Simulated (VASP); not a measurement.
Calculation: PBEsol GGA, VASP's PBE PAW potentials (set 64) (plane waves; VASP).

VASP input:

KPOINTS:
```
k-points along high-symmetry lines
15
Line-mode
Reciprocal
  0.000000   0.000000   0.000000 ! GAMMA
  0.000000   0.500000   0.000000 ! X

  0.000000   0.500000   0.000000 ! X
  0.500000   0.500000   0.000000 ! M

  0.500000   0.500000   0.000000 ! M
  0.000000   0.000000   0.000000 ! GAMMA

  0.000000   0.000000   0.000000 ! GAMMA
  0.500000   0.500000   0.500000 ! R

  0.500000   0.500000   0.500000 ! R
  0.000000   0.500000   0.000000 ! X

  0.500000   0.500000   0.500000 ! R
  0.500000   0.500000   0.000000 ! M
```

File POSCAR:
```
CoO
5.1408030
  0.5000000089   0.0000000000   0.0000000000
  0.0000000000   0.5000000089   0.0000000000
  0.0000000000   0.0000000000   0.5000000089
Co O
1 1
Cart
  0.0000000000   0.0000000000   0.0000000000
  0.2500000045   0.2500000045   0.2500000045
```

### INCAR
```
ALGO  =  Normal
EDIFF  =  1E-7
ENCUT  =  520
GGA  =  PS
ICHARG  =  11
ISMEAR  =  0
ISPIN  =  2
LASPH  =  .TRUE.
LCHARG  =  .FALSE.
LMAXMIX  =  4
LORBIT  =  11
LREAL  =  .FALSE.
LWAVE  =  .FALSE.
MAGMOM  =  2.5 0.5
NELM  =  100
PREC  =  Accurate
SIGMA  =  0.05
SYSTEM  =  CoO
```

POTCAR, in this order: Co O (PBE.64 set). Program: vasp_std. Read from the step before: CHGCAR.

What VASP printed:

OSZICAR:
```
       N       E                     dE             d eps       ncg     rms          rms(c)
DAV:   1     0.752857909664E+02    0.75286E+02   -0.73345E+03  4773   0.142E+03
DAV:   2    -0.792489030429E+01   -0.83211E+02   -0.73961E+02  4998   0.267E+02
DAV:   3    -0.124854628387E+02   -0.45606E+01   -0.43521E+01  5320   0.681E+01
DAV:   4    -0.125423301877E+02   -0.56867E-01   -0.56842E-01  5578   0.732E+00
DAV:   5    -0.125438351037E+02   -0.15049E-02   -0.15049E-02  5647   0.116E+00
DAV:   6    -0.125439118192E+02   -0.76715E-04   -0.76717E-04  6523   0.201E-01
DAV:   7    -0.125439125208E+02   -0.70161E-06   -0.70068E-06  5596   0.173E-02
DAV:   8    -0.125439125346E+02   -0.13822E-07   -0.14181E-07  4070   0.191E-03
   1 F= -.12543913E+02 E0= -.12542939E+02  d E =-.194717E-02  mag=     3.0000
```

**OUTCAR**
```



 magnetization (x)

# of ion       s       p       d       tot
------------------------------------------
    1       -0.007   0.004   2.518   2.514
    2        0.011   0.434   0.000   0.445
--------------------------------------------------
tot          0.003   0.438   2.518   2.959
```
(Selected blocks of OUTCAR.)

OUTCAR:
```
 val. band max:        9.5452307577   @ k =   0.1786   0.1786   0.0000

 cond. band min:       9.5580548606   @ k =   0.3929   0.3929   0.3929



 spin component 1

 k-point     1 :       0.0000    0.0000    0.0000
  band No.  band energies     occupation
      1     -11.4972      1.00000
      2       4.8146      1.00000
      3       4.8146      1.00000
      4       6.2922      1.00000
      5       6.2922      1.00000
      6       6.2922      1.00000
      7       6.8650      1.00000
      8       6.8650      1.00000
      9       6.8650      1.00000
     10      10.3007      0.00000
     11      24.9278      0.00000
     12      24.9278      0.00000
     13      29.9127      0.00000

 k-point     2 :       0.0000    0.0357    0.0000
  band No.  band energies     occupation
      1     -11.4826      1.00000
      2       4.7744      1.00000
      3       4.8191      1.00000
      4       6.2063      1.00000
      5       6.2063      1.00000
      6       6.2400      1.00000
      7       6.8661      1.00000
      8       6.9553      1.00000
      9       6.9553      1.00000
     10      10.3989      0.00000
     11      24.8509      0.00000
     12      24.9340      0.00000
     13      29.8925      0.00000

 k-point     3 :       0.0000    0.0714    0.0000
  band No.  band energies     occupation
      1     -11.4390      1.00000
      2       4.6309      1.00000
      3       4.8325      1.00000
      4       6.0282      1.00000
      5       6.0282      1.00000
      6       6.1355      1.00000
      7       6.8692      1.00000
      8       7.1466      1.00000
      9       7.1466      1.00000
     10      10.6650      0.00000
     11      24.6260      0.00000
     12      24.9525      0.00000
     13      29.8128      0.00000

 k-point     4 :       0.0000    0.1071    0.0000
  band No.  band energies     occupation
      1     -11.3677      1.00000
      2       4.3454      1.00000
...
```

The density is held fixed in this step, so its total energy and stress have no physical meaning. The result is a metal: a band crosses the Fermi level, and the printed "val. band max" and "cond. band min" are only the nearest levels at the sampled k-points, not the edges of a gap. The moments were started parallel, and other spin orders were not tried in this run.

The structure was generated: CoO was put into the CsCl type type (Pm-3m), which need not be its known phase. It was relaxed first, which changed the volume by +9 %.
